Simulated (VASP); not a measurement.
Input:

```
GaSb
1.0
    0.00000     3.05442     3.05442
    3.05442     0.00000     3.05442
    3.05442     3.05442     0.00000
Ga Sb
1 1
Direct
  0.00000   0.00000   0.00000
  0.25000   0.25000   0.25000
```

Calculation: PBEsol GGA, VASP's PBE PAW potentials (set 64) (plane waves; VASP). Settings: 530 eV cut-off, 9×9×9 Γ-centred mesh, first-order Methfessel-Paxton smearing of 0.10 eV, potentials Ga_d Sb.

GaSb is a semiconductor with a small gap.

### Question
Give the elastic stiffness tensor with the ions relaxed (GPa, in the frame of the cell).

### Answer

|  | xx | yy | zz | yz | xz | xy |
|---|---|---|---|---|---|---|
| xx | 79.4 | 36.2 | 36.2 | 0.0 | 0.0 | 0.0 |
| yy | 36.2 | 79.4 | 36.2 | 0.0 | 0.0 | 0.0 |
| zz | 36.2 | 36.2 | 79.4 | 0.0 | 0.0 | 0.0 |
| yz | 0.0 | 0.0 | 0.0 | 37.7 | 0.0 | 0.0 |
| xz | 0.0 | 0.0 | 0.0 | 0.0 | 37.7 | 0.0 |
| xy | 0.0 | 0.0 | 0.0 | 0.0 | 0.0 | 37.7 |

### Question
Estimate the Hill bulk modulus, Hill shear modulus, Young's modulus, Poisson's ratio.

### Answer

```
Property               Value
------------------  --------
Hill bulk modulus   50.6 GPa
Hill shear modulus  30.2 GPa
Young's modulus     75.5 GPa
Poisson's ratio        0.251
```

The compound is GaSb in the zinc blende structure. It was relaxed first.
